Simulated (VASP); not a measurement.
Input:

```yaml
crystal:
  lattice:
    - [4.03183, 0.00000, 0.00000]
    - [0.00000, 4.03183, 0.00000]
    - [0.00000, 0.00000, 4.03183]
  atoms:
    - { symbol: Tl, position: [0.00000, 0.00000, 0.00000] }
    - { symbol: Br, position: [0.50000, 0.50000, 0.50000] }
```

Method: HSE06 screened hybrid, VASP's PBE PAW potentials (set 64) (plane waves; VASP 6.6.1). Numerical set-up: 520 eV cut-off, 6×6×6 Γ-centred mesh, Gaussian smearing of 0.050 eV, potentials Tl_d Br.

Q: Give the energy at these volumes per atom, relative to the lowest: 30.17, 31.17, 32.16, 33.16, 34.15 Å³.

A: 15.8, 5.4, 0.1, 0.0, 2.8 meV/atom. A third-order Birch-Murnaghan fit gives B0 = 20.3 GPa and B0′ = 7.2.

The compound is TlBr in the CsCl type structure. It was relaxed first. The cell's shape comes from a PBE relaxation.
